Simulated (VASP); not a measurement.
These are LDA (Ceperley-Alder, Perdew-Zunger), VASP's LDA PAW potentials (set 64) (plane waves; VASP) values and carry that method's errors.

VASP ran on this input.

KPOINTS:
```
K-points
0
gamma
  10 10 6
0 0 0
```

### INCAR
```
SIGMA = 0.1   ! width (eV)
LWAVE = .FALSE.
EDIFF = 1E-6   ! SCF stop (eV)
PSTRESS = 100
LMAXMIX = 4
LASPH = .TRUE.   ! aspherical one-centre terms
SYSTEM = ZrSe2
NSW = 40
PREC = Accurate
ALGO = Normal
ISIF = 3   ! ions, shape and volume
EDIFFG = -0.02   ! ionic stop
ISMEAR = 1   ! Methfessel-Paxton
LCHARG = .FALSE.
ENCUT = 500
NELM = 100   ! most electronic steps
IBRION = 2   ! conjugate gradients
LREAL = .FALSE.
```

File POSCAR:
```
ZrSe2
1.0
  1.7601116247  -3.0486032108   0.0000000000
  1.7601116247   3.0486032108   0.0000000000
  0.0000000000   0.0000000000   5.6041905537
Zr Se
1 2
Direct
  0.0000000000   0.0000000000   0.0000000000
  0.3333330000   0.6666670000   0.2910555130
  0.6666670000   0.3333330000   0.7089444870
```

POTCAR, in this order: Zr_sv Se (LDA.64 set). Program: vasp_std.

The resulting files:

**OUTCAR**
```
 ion  position               nearest neighbor table
   1  0.000  0.000  0.000-   2 2.61   3 2.61   3 2.61   2 2.61   3 2.61   2 2.61
   2  0.333  0.667  0.291-   1 2.61   1 2.61   1 2.61
   3  0.667  0.333  0.709-   1 2.61   1 2.61   1 2.61
  LATTYP: Found a hexagonal cell.
 ALAT       =     3.5202236390
 C/A-ratio  =     1.5919984434
 Subroutine PRICEL returns:
 Original cell was already a primitive cell.
 Subroutine GETGRP returns: Found 12 space group operations
The static configuration has the point symmetry D_3d.
The dynamic configuration has the point symmetry D_3d.
 Subroutine INISYM returns: Found 12 space group operations
 Subroutine IBZKPT returns following result:
 Found     72 irreducible k-points:

 Following reciprocal coordinates:
            Coordinates               Weight
  0.000000  0.000000  0.000000      1.000000
  0.100000 -0.000000  0.000000      6.000000
  0.200000 -0.000000  0.000000      6.000000
  0.300000  0.000000  0.000000      6.000000
  0.400000 -0.000000  0.000000      6.000000
  0.500000 -0.000000  0.000000      3.000000
  0.100000  0.100000  0.000000      6.000000
  0.200000  0.100000  0.000000     12.000000
  0.300000  0.100000  0.000000     12.000000
  0.400000  0.100000  0.000000     12.000000
  0.200000  0.200000  0.000000      6.000000
  0.300000  0.200000  0.000000     12.000000
  0.400000  0.200000  0.000000      6.000000
  0.300000  0.300000  0.000000      6.000000
  0.000000  0.000000  0.166667      2.000000
  0.100000 -0.000000  0.166667      6.000000
 -0.000000  0.100000  0.166667      6.000000
  0.200000 -0.000000  0.166667      6.000000
 -0.000000  0.200000  0.166667      6.000000
  0.300000  0.000000  0.166667      6.000000
  0.000000  0.300000  0.166667      6.000000
  0.400000 -0.000000  0.166667      6.000000
...
```

**OSZICAR**
```
       N       E                     dE             d eps       ncg     rms          rms(c)
DAV:   1     0.165607895118E+03    0.16561E+03   -0.12074E+04  2304   0.137E+03
DAV:   2    -0.139203701282E+02   -0.17953E+03   -0.17755E+03  3056   0.316E+02
DAV:   3    -0.222363515348E+02   -0.83160E+01   -0.82543E+01  3848   0.623E+01
DAV:   4    -0.224522638799E+02   -0.21591E+00   -0.21588E+00  3104   0.817E+00
DAV:   5    -0.224554190576E+02   -0.31552E-02   -0.31551E-02  3528   0.853E-01    0.176E+01
DAV:   6    -0.215029326498E+02    0.95249E+00   -0.49616E+00  2792   0.121E+01    0.780E+00
DAV:   7    -0.214039770473E+02    0.98956E-01   -0.77757E-01  2664   0.468E+00    0.335E+00
DAV:   8    -0.213938263162E+02    0.10151E-01   -0.12898E-01  3152   0.206E+00    0.632E-01
DAV:   9    -0.213922144201E+02    0.16119E-02   -0.12289E-02  2728   0.887E-01    0.197E-01
DAV:  10    -0.213923023938E+02   -0.87974E-04   -0.12545E-03  3296   0.264E-01    0.718E-02
DAV:  11    -0.213922931254E+02    0.92684E-05   -0.42929E-05  3056   0.452E-02    0.298E-02
DAV:  12    -0.213922928206E+02    0.30482E-06   -0.15710E-05  2992   0.350E-02    0.445E-03
DAV:  13    -0.213922928178E+02    0.27539E-08   -0.65602E-07  1784   0.771E-03
   1 F= -.17638473E+02 E0= -.17638348E+02  d E =-.176385E+02
```

### OUTCAR
```
------------------------ aborting loop because EDIFF is reached ----------------------------------------
  FORCE on cell =-STRESS in cart. coord.  units (eV):
  Direction    XX          YY          ZZ          XY          YZ          ZX
  --------------------------------------------------------------------------------------
  Total        3.7627463      3.7627474      3.7561086      0.0000000     -0.0000000      0.0000000
  in kB      100.2377982    100.2378277    100.0609713      0.0000000     -0.0000000      0.0000000
  external PRESSURE =       0.1788657 kB  Pullay stress =     100.0000000 kB
  volume of cell :       60.14
      direct lattice vectors                 reciprocal lattice vectors
     1.760111625 -3.048603211  0.000000000     0.284072892 -0.164009537  0.000000000
     1.760111625  3.048603211  0.000000000     0.284072892  0.164009537  0.000000000
     0.000000000  0.000000000  5.604190554     0.000000000  0.000000000  0.178437901
  FREE ENERGIE OF THE ION-ELECTRON SYSTEM (eV)
  ---------------------------------------------------
  free  energy   TOTEN  =       -21.3922928178 eV

  energy  without entropy=      -21.3919177287  energy(sigma->0) =      -21.39216779
  enthalpy is  TOTEN    =       -17.6384730158 eV   P V=        3.7538198021

 reached required accuracy - stopping structural energy minimisation
```
(Selected blocks of OUTCAR.)

The compound is ZrSe2 in the 1T layered structure. It was relaxed first under an external pressure of 10 GPa.
